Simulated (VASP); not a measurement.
Runs of VASP 6.6.1 on Hf3WSe2 (an interface model). The cell holds a interface, 6 atoms: a = 3.240 Å, b = 3.240 Å, c = 25.190 Å, α = 90.00°, β = 90.00°, γ = 120.00°. The cell was built by a generator and needn't be a form met in nature.

```csv
task,cell,k mesh,atoms held fixed (from 0),gap on the mesh (eV),largest force (eV/Å)
relaxation of the atoms,atoms relaxed,12 × 12 × 1,[0],none,-
single point,as given,8 × 8 × 1,-,none,(a)
single point,as given,12 × 12 × 1,-,none,0.08
relaxation of the atoms,atoms relaxed,8 × 8 × 1,[0],none,-
```

Alike in all rows: level PBEsol+D3(BJ); potentials or basis VASP PAW PBE potentials, release 64 (Hf_pv, Se, W_sv); no spin polarisation; cutoff (eV) 520; smearing methfessel-paxton 0.1 eV.

Question: Estimate the missing entries.

Answer: (a) 0.09.

Caveats: the PAW data sets were made with another functional, which shifts forces and pressure a little; the relaxation stopped at a loose force limit of 0.08 eV/Å, so its end isn't a converged minimum (some runs).

A k mesh can miss the band edges, and the runs leave out spin-orbit coupling on Hf, Se, W.

A gap of «none» marks a metal or a gap under the smearing width.

Wall-clock times with 6 atoms in the input: PBEsol+D3(BJ) single point (2 runs), 4.2 to 6.2 min each; PBEsol+D3(BJ) relaxation (2 runs), 10 to 38 min each. They ran on one MPI rank of Intel Xeon 6975P-C (Granite Rapids). Launch command: `mpirun -np 1 vasp_std > vasp.out`. Each time covers all that its run computed. The hosts were shared with other jobs, which can slow a run.
